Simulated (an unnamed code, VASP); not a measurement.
## Cross-check of GaAs between VASP and the unnamed code

Wanted: the spread between two codes on one cell, functional and k mesh. The cell is generated by rule, not measured, and may not be a known phase. The cell is taken from a series of runs on this material, whose earlier steps may have relaxed, scaled, displaced or heated it; both programs get it as it stands.

Method: plane waves, with VASP 6.6.1 beside it; r2SCAN, in the unnamed code.

## (1) The starting structure

It takes space group I-4m2 (No. 119, tetragonal). The conventional cell has a = 4.059 Å, b = 4.059 Å, c = 5.598 Å, α = 90.00°, β = 90.00°, γ = 90.00°. Nearest to Ga lie 4 As at 2.47 Å. Nearest to As lie 4 Ga at 2.47 Å. Farther neighbours are not listed.

## (2) the unnamed code: single point, r2SCAN

The unnamed code runs on its default PAW (the set named soft_2) files.

A single point takes one fixed geometry, so differences don't come from the geometry; what else differs is listed under the comparison.

File input.yaml:

```yaml
crystal:
  lattice:
    - [4.059, 0.0, 0.0]
    - [0.0, 4.059, 0.0]
    - [0.0, 0.0, 5.5979187661]
  atoms:
    - { symbol: Ga, position: [0.0, 0.0, 0.0] }
    - { symbol: As, position: [0.5, 0.0, 0.25] }
    - { symbol: Ga, position: [0.5, 0.5, 0.5] }
    - { symbol: As, position: [0.0, 0.5, 0.75] }
kpoints:
  mp_grid: { grid: [6, 6, 4] }
  band_path: { path: [VBM, CBM], npoints: 24 }
scf:
  occupations: { method: fixed }
  max_iter: 120
hamiltonian:
  xc: r2scan
output:
  eigenvalues: true
checkpoint:
  write: GaAs.run
  compress: false
  write_wavefunctions: false
```

Launch:

```sh
dft run input.yaml --threads 4 --pin off --max-ram 16384MiB --backend cpu --events-out ev --progress --plain --runs-dir out
```

Numbers of over 12 decimals in the logs are rounded to 6 here.

The log of the run:

```text
Engine: dft, aarch64-unknown-linux-gnu
Pseudopotentials: kind: paw
Pseudopotential: Ga, paw, valence charge 13, recommended cutoff 500 eV (meta_gga), Ga.paw
Pseudopotential: As, paw, valence charge 15, recommended cutoff 500 eV (meta_gga), As.paw
Functional definition: r2SCAN
  parameter k0 = 0.174
  parameter k1 = 0.065
  parameter a1 = 4.9479
  exchange = r2scan_x(k0 = k0, k1 = k1, a1 = a1)
  correlation = r2scan_c
Crystal: 4 atoms, lattice volume = 92.228 Å³
Basis set: ecut = 500 eV, 2397 PW (Γ), exchange–correlation on 120×120×180 points (64 copies of the dense FFT grid, shifted against one another)
Bands: 34, of which v1, the nominal top of the filled ones, is band 28 counted from 1 (27 counted from 0)
Symmetry: 16 space group operations
Space group: I-4m2 (ITA 119), of the structure as read, at distance tolerance 4.5e-5 Å
k-points: 30 of 144 (time reversal used)
Non-local potential: Ga, projectors of the file, l = 0: 2, l = 1: 2, l = 2: 3, l = 3: 1
Non-local potential: As, projectors of the file, l = 0: 2, l = 1: 2, l = 2: 3, l = 3: 1
PAW form: soft (Blöchl's): semilocal exchange-correlation on the pseudo side does not see the compensation charge
PAW frozen core: Ga, regenerated for the run's functional (the file was generated under x = pbe(κ = 0.804, μ = 0.219515), c = pbe(β = 0.066725))
PAW frozen core: As, regenerated for the run's functional (the file was generated under x = pbe(κ = 0.804, μ = 0.219515), c = pbe(β = 0.066725))
PAW one-centre angular grid: Ga, 590 points (default); XC on 160 Gauss nodes
PAW one-centre angular grid: As, 590 points (default); XC on 160 Gauss nodes
Initial density: superposition of atomic densities (neutral atoms: chi_scale 0, normalization atom), corrected by the library's trained network
Initial wavefunctions: pseudopotential atomic-orbital guess
Functional: x = r2scan, c = r2scan; τ floored in thin density (d = 2e-4 eV/Å³)
SCF iter   1: F=—  HF=-17311.474690 eV  |F-HF|=—  |Δ(HF+E_count)|=         —  Δρ=8.02e-3  dr2=2.21e-2  dr2_τ=8.17e-3  ethr=1.77e-3  ⟨swp⟩=4.5  Hψ=3407  notcnv=0  defer=110
preconditioner: auto → Resta (q_TF=auto, 2.511 Å⁻¹)  ε∞=3.3  [insulator: Δε(μ)=0.688 eV  Ē_g=15.398 eV  n_scr=28 (ndim 8)  ℏωp=23.2 eV  f_vac=0.094  ε∞_Penn≈3.3]
SCF iter   2: F=—  HF=-17311.491135 eV  |F-HF|=—  |Δ(HF+E_count)|=   1.64e-2  Δρ=2.02e-3  dr2=2.47e-3  dr2_τ=7.56e-5  ethr=3.95e-5  ⟨swp⟩=2.8  Hψ=2209  notcnv=0  defer=120
SCF iter   3: F=—  HF=-17311.490847 eV  |F-HF|=—  |Δ(HF+E_count)|=   2.88e-4  Δρ=1.78e-3  dr2=1.33e-3  dr2_τ=7.00e-6  ethr=4.41e-6  ⟨swp⟩=2.0  Hψ=1565  notcnv=0  defer=120
SCF iter   4: F=—  HF=-17311.491088 eV  |F-HF|=—  |Δ(HF+E_count)|=   2.40e-4  Δρ=2.86e-4  dr2=6.81e-5  dr2_τ=1.27e-6  ethr=2.38e-6  ⟨swp⟩=3.0  Hψ=1865  notcnv=0  defer=120
SCF iter   5: F=—  HF=-17311.491057 eV  |F-HF|=—  |Δ(HF+E_count)|=   3.01e-5  Δρ=9.94e-5  dr2=8.88e-6  dr2_τ=1.79e-7  ethr=1.22e-7  ⟨swp⟩=2.0  Hψ=1805  notcnv=0  defer=55
SCF iter   6: F=—  HF=-17311.491063 eV  |F-HF|=—  |Δ(HF+E_count)|=   6.06e-6  Δρ=3.52e-5  dr2=2.06e-6  dr2_τ=2.06e-8  ethr=1.59e-8  ⟨swp⟩=2.0  Hψ=1503  notcnv=0  defer=55
SCF iter   7: F=—  HF=-17311.491064 eV  |F-HF|=—  |Δ(HF+E_count)|=   6.22e-7  Δρ=9.72e-6  dr2=1.54e-7  dr2_τ=8.70e-10  ethr=3.67e-9  ⟨swp⟩=2.0  Hψ=1205  notcnv=0  defer=57
SCF iter   8: F=-17311.491064 eV  HF=-17311.491064 eV  |F-HF|=3.42e-10  |Δ(HF+E_count)|=   8.77e-9  Δρ=1.15e-6  dr2=2.02e-9  dr2_τ=1.42e-11  ethr=1.79e-10  ⟨swp⟩=8.5  Hψ=3719  notcnv=0
SCF 1 converged in 8 iterations: F = -17311.491064 eV  dr2 = 2.02e-9
  greatest PAW one-centre occupation: 0.999 electrons in one spin orbital (limit 2), on the As atom at site 3 (counted from 0), in its partial waves of l = 2
NSCF: frozen V_eff on 40 k-points
NSCF: frozen V_eff on 40 k-points
[...]
SCF converged after 8 iterations
Free energy (F): -17311.491064 eV
Harris-Foulkes:  -17311.491064 eV  (|F-HF|=3.42e-10)
Internal energy: -17311.491064 eV  (E = F + TS)
E sigma→0 (E₀):  -17311.491064 eV
Fermi energy:    7.756817 eV
--- Per-component energies (eV) ---
  E_band       = -675.444448
  E_kinetic    = 436.075584
  E_local      = -7896.962480  (includes V_loc(G=0)·N_el)
  E_nonlocal   = -485.702106
  E_hartree    = 3977.443156
  E_xc         = -272.635780
  E_vxc        = -287.022418  (∫ρ·V_xc dr)
  E_paw        = -7704.250505  (= ΣΔE_a)
  E_vpaw       = -411.723087  (= ΣTr[D̂ρ^β])
  E_aug_tail   = -0.000086  (compensation charges beyond the density's cutoff)
  E_vtau       = 15.006759  (kinetic-family band-sum trace: ∫τ·v_τ [+ j·A + Jᵃ·Aᵃ] dr)
  E_ewald      = -5361.237891
  E_core_change = -4.220955  (= ΣΔE_core)
  E_smearing   = -0.000000  (= −TS)
  E_closure    = 0.000000  (closes the sum)
  Σ components = -17311.491064   (vs F -17311.491064, Δ=0.00e0)
--- Band table (eV; the first three rows and the last of 30) ---
  k-point 0: bands = [... 24 lower, 4.8483, 7.6145, 7.6145, 7.7568, 8.5087, 9.3565, 9.4627, 11.6607, ... 2 higher]
  k-point 1: bands = [... 24 lower, 5.1175, 5.7985, 6.9496, 6.9496, 9.2851, 10.2207, 10.2517, 11.0713, ... 2 higher]
  k-point 2: bands = [... 24 lower, 5.8815, 5.8815, 5.8815, 5.8815, 9.8066, 9.8066, 11.2926, 11.2926, ... 2 higher]
  k-point 29: bands = [... 24 lower, 4.1227, 4.1227, 4.3221, 4.3221, 12.7813, 12.7813, 12.8797, 12.8797, ... 2 higher]
```

Wall time 20 s (4 threads of Arm Neoverse V1, shared host); peak memory 0.54 GiB.

Reading the cycles: dr2 is the Hartree energy of the density residual (eV), the measure of convergence; HF is the Harris–Foulkes estimate of the energy, which meets the free energy F at convergence.

## (3) VASP: single point, r2SCAN

The same cell, functional and mesh now go to VASP, with its own data sets.

Lines of VASP's logs that name or quote its potential files are left out.

File INCAR:

```
SYSTEM = GaAs
PREC = Accurate
ENCUT = 440
EDIFF = 1E-06
NELM = 120
ISMEAR = 0
SIGMA = 0.01
LREAL = .FALSE.
ALGO = Normal
METAGGA = R2SCAN
LASPH = .TRUE.
NBANDS = 24
LORBIT = 11
LWAVE = .FALSE.
LCHARG = .FALSE.
ISIF = 2
GGA_COMPAT = .FALSE.
EFERMI = MIDGAP
LMIXTAU = .TRUE.
KPAR = 4
```

File POSCAR:

```
GaAs
1.0
    4.0590000000      0.0000000000      0.0000000000
    0.0000000000      4.0590000000      0.0000000000
    0.0000000000      0.0000000000      5.5979187661
Ga As
2 2
Direct
    0.0000000000      0.0000000000      0.0000000000
    0.5000000000      0.5000000000      0.5000000000
    0.5000000000      0.0000000000      0.2500000000
    0.0000000000      0.5000000000      0.7500000000
```

File KPOINTS:

```
Automatic mesh
0
Gamma
6 6 4
0 0 0
```

The projector-augmented-wave data sets are Ga_d and As (PBE family, release 64).

Launch:

```sh
mpirun -np 4 vasp_std
```

The log of the run:

```text
[banner, memory and clock lines left out]
running    4 mpi-ranks, on    1 nodes
 distrk:  each k-point on    1 cores,    4 groups
 distr:  one band on    1 cores,    1 groups

 POSCAR found type information on POSCAR GaAs
 POSCAR found :  2 types and       4 ions
|                                                                             |
|               ----> ADVICE to this user running VASP <----                  |
|                                                                             |
|     You enforced a specific xc type in the INCAR file but a different       |
|     [... a line on the potential file left out ...]
|     I HOPE YOU KNOW WHAT YOU ARE DOING!                                     |
|                                                                             |

 LDA part: xc-table for (None), standard interpolation
 POSCAR, INCAR and KPOINTS ok, starting setup
 FFT: planning ... GRIDC
 FFT: planning ... GRID_SOFT
 FFT: planning ... GRID
 WAVECAR not read
 entering main loop
       N       E                     dE             d eps       ncg     rms          rms(c)
DAV:   1     0.181962837374E+03    0.18196E+03   -0.16433E+04  1480   0.196E+03
DAV:   2    -0.343447266849E+02   -0.21631E+03   -0.21027E+03  1608   0.429E+02
DAV:   3    -0.576601597799E+02   -0.23315E+02   -0.23220E+02  1800   0.115E+02
DAV:   4    -0.582518851974E+02   -0.59173E+00   -0.59149E+00  1640   0.207E+01
DAV:   5    -0.582629971297E+02   -0.11112E-01   -0.11110E-01  1776   0.260E+00    0.440E+00
DAV:   6    -0.554321635679E+02    0.28308E+01   -0.12623E+00  1976   0.175E+01    0.252E+00
DAV:   7    -0.531747506512E+02    0.22574E+01   -0.60624E-01  1472   0.646E+00    0.137E+00
DAV:   8    -0.542289461518E+02   -0.10542E+01   -0.88564E-01  1504   0.515E+00    0.614E-01
DAV:   9    -0.539951186591E+02    0.23383E+00   -0.70338E-02  1520   0.229E+00    0.437E-01
DAV:  10    -0.541507482496E+02   -0.15563E+00   -0.33987E-02  1536   0.147E+00    0.251E-01
DAV:  11    -0.539883932647E+02    0.16235E+00   -0.16822E-01  1448   0.269E+00    0.120E-01
DAV:  12    -0.540680459423E+02   -0.79653E-01   -0.25578E-02  1480   0.108E+00    0.153E-01
DAV:  13    -0.540763398264E+02   -0.82939E-02   -0.11911E-03  1784   0.248E-01    0.149E-01
DAV:  14    -0.540849571407E+02   -0.86173E-02   -0.71988E-03  1456   0.702E-01    0.104E-01
DAV:  15    -0.540833940525E+02    0.15631E-02   -0.28978E-03  1616   0.382E-01    0.102E-01
DAV:  16    -0.540853470348E+02   -0.19530E-02   -0.12362E-03  1456   0.219E-01    0.129E-01
DAV:  17    -0.540855417831E+02   -0.19475E-03   -0.11167E-04  1752   0.903E-02    0.113E-01
DAV:  18    -0.540856005888E+02   -0.58806E-04   -0.13151E-04  1560   0.738E-02    0.667E-02
DAV:  19    -0.540856769456E+02   -0.76357E-04   -0.26944E-05  1712   0.332E-02    0.356E-02
DAV:  20    -0.540857161540E+02   -0.39208E-04   -0.15934E-05  1544   0.364E-02    0.151E-02
DAV:  21    -0.540857551070E+02   -0.38953E-04   -0.26912E-05  1552   0.380E-02    0.187E-03
DAV:  22    -0.540857575354E+02   -0.24284E-05   -0.33268E-06  1472   0.124E-02    0.336E-03
DAV:  23    -0.540857596103E+02   -0.20749E-05   -0.41767E-07   816   0.762E-03    0.206E-03
DAV:  24    -0.540857597015E+02   -0.91151E-07   -0.16379E-07   776   0.412E-03
   1 F= -.54085760E+02 E0= -.54085760E+02  d E =0.000000E+00
```

OUTCAR, selected parts (step 3):

```text
ion  position               nearest neighbor table
   1  0.000  0.000  0.000-   3 2.47   4 2.47   4 2.47   3 2.47
   2  0.500  0.500  0.500-   3 2.47   4 2.47   3 2.47   4 2.47
   3  0.500  0.000  0.250-   1 2.47   2 2.47   2 2.47   1 2.47
   4  0.000  0.500  0.750-   1 2.47   2 2.47   1 2.47   2 2.47

  LATTYP: Found a simple tetragonal cell.
 ALAT       =     4.0590000000
 C/A-ratio  =     1.3791374147

 Subroutine GETGRP returns: Found  8 space group operations
 (whereof  8 operations were pure point group operations)

The static configuration has the point symmetry D_2d.

 Found     30 irreducible k-points:

   k-points           NKPTS =     30   k-points in BZ     NKDIM =     30   number of bands    NBANDS=     24

   dimension x,y,z NGX =    28 NGY =   28 NGZ =   40
   dimension x,y,z NGXF=    56 NGYF=   56 NGZF=   80

   ENCUT  =  440.0 eV  32.34 Ry    5.69 a.u.   6.94  6.94  9.57*2*pi/ulx,y,z

   NELECT =      36.0000    total number of electrons

 k-points in reciprocal lattice and weights: Automatic mesh
   0.00000000  0.00000000  0.00000000       0.007
   0.16666667  0.00000000  0.00000000       0.028
   0.33333333  0.00000000  0.00000000       0.028
   0.50000000  0.00000000  0.00000000       0.014
   0.16666667  0.16666667  0.00000000       0.028
   0.33333333  0.16666667  0.00000000       0.056
   0.50000000  0.16666667  0.00000000       0.028
   0.33333333  0.33333333  0.00000000       0.028
   0.50000000  0.33333333  0.00000000       0.028
[...]
0.50000000  0.33333333  0.50000000       0.028
   0.50000000  0.50000000  0.50000000       0.007

 average (electrostatic) potential at core
       1 -71.4248       2 -71.4248       3 -55.0884       4 -55.0884

 E-fermi :   3.9497

 k-point     1 :       0.0000    0.0000    0.0000
  band No.  band energies     occupation
    ...
     14       0.6757      2.00000
     15       0.6757      2.00000
     16       3.4413      2.00000
     17       3.4413      2.00000
     18       3.5839      2.00000
     19       4.3155      0.00000
     20       5.1782      0.00000
     21       5.2826      0.00000
     22       7.4793      0.00000
     23       7.5518      0.00000
    ...

 k-point     2 :       0.1667    0.0000    0.0000
  band No.  band energies     occupation
    ...
     14      -0.0260      2.00000
     15       0.8676      2.00000
     16       1.4651      2.00000
     17       2.9009      2.00000
     18       3.3099      2.00000
     19       5.4119      0.00000
     20       5.6295      0.00000
     21       6.8206      0.00000
     22       7.7241      0.00000
     23       7.7633      0.00000
    ...

 k-point     3 :       0.3333    0.0000    0.0000
  band No.  band energies     occupation
    ...
     14      -0.6311      2.00000
     15      -0.4309      2.00000
     16       1.4032      2.00000
     17       1.4962      2.00000
     18       2.8661      2.00000
     19       5.9061      0.00000
     20       6.3054      0.00000
     21       8.4060      0.00000
     22       8.4652      0.00000
     23       9.4635      0.00000
    ...

  Total       -0.8698269     -0.8698269     -0.0166211      0.0000000      0.0000000      0.0000000
  in kB      -15.1104969    -15.1104969     -0.2887389      0.0000000      0.0000000      0.0000000
  external PRESSURE =     -10.1699109 kB  Pullay stress =       0.0000000 kB

  energy-cutoff  :      440.00
  volume of cell :       92.23
      direct lattice vectors                 reciprocal lattice vectors
     4.059000000  0.000000000  0.000000000     0.246366100  0.000000000  0.000000000
     0.000000000  4.059000000  0.000000000     0.000000000  0.246366100  0.000000000
     0.000000000  0.000000000  5.597918766     0.000000000  0.000000000  0.178637819

 POSITION                                       TOTAL-FORCE (eV/Angst)
 -----------------------------------------------------------------------------------
      0.00000      0.00000      0.00000        -0.000000      0.000000      0.000000
      2.02950      2.02950      2.79896         0.000000     -0.000000     -0.000000
      2.02950      0.00000      1.39948         0.000000      0.000000      0.000000
      0.00000      2.02950      4.19844         0.000000      0.000000      0.000000
 -----------------------------------------------------------------------------------
    total drift:                                0.000000      0.000000      0.000000

  FREE ENERGIE OF THE ION-ELECTRON SYSTEM (eV)
  ---------------------------------------------------
  free  energy   TOTEN  =       -54.0857597015 eV

  energy  without entropy=      -54.0857597015  energy(sigma->0) =      -54.08575970

 total charge
# of ion       s       p       d       tot
------------------------------------------
    1        0.847   0.775   9.995  11.617
    2        0.847   0.775   9.995  11.617
    3        1.204   1.625   0.031   2.861
    4        1.204   1.625   0.031   2.861
--------------------------------------------------
tot          4.102   4.801  20.052  28.955

[... 3 further parts left out ...]
```

The run ends at a pressure of -1.02 GPa.

## (4) Differences

Known differences besides the potentials themselves: VASP keeps PBE cores, the unnamed code makes them for the functional; fixed occupations in the unnamed code, narrow Gaussian smearing in VASP; the data sets hold 56 valence electrons in the unnamed code (on its default PAW (the set named soft_2) files) and 36 in VASP; the cutoff is 500 eV in the unnamed code and 440 eV in VASP. Total energies have different zeros and are not compared.

Compared:

```tsv
quantity	unnamed code	VASP	difference
gap on the k mesh (eV)	0.752	0.732	+0.020
```

A gap on the mesh is an upper bound, since the band edges may lie between its points.

## (5) Outcome

```yaml
difference_in_gap_on_the_k_mesh_single_point_r2scan: 0.020 eV
```

In words: The difference in gap on the k mesh is 0.020 eV (single point, r2SCAN), within the 0.08 eV picked in this series as the mark of a large difference. The data sets hold unlike numbers of valence electrons (56 in the unnamed code and 36 in VASP), so part of the differences may come from the potentials. How closely two codes agree says nothing of how well the functional describes the real material.

[Lines on the potential files, build, host, timing and source positions are cut from VASP's logs without a mark.]

[Logs are printed without paths, hosts, clocks, repeated set-up lines and the standing remarks that a program may print on its own settings, such as how far it seeks lower states.]

[Hosts, paths, dates, database ids (printed as entryN), source tags and the programs' standing remarks are cut or masked in the printed files.]

[VASP runs that did not converge can be left out without a line of their own.]
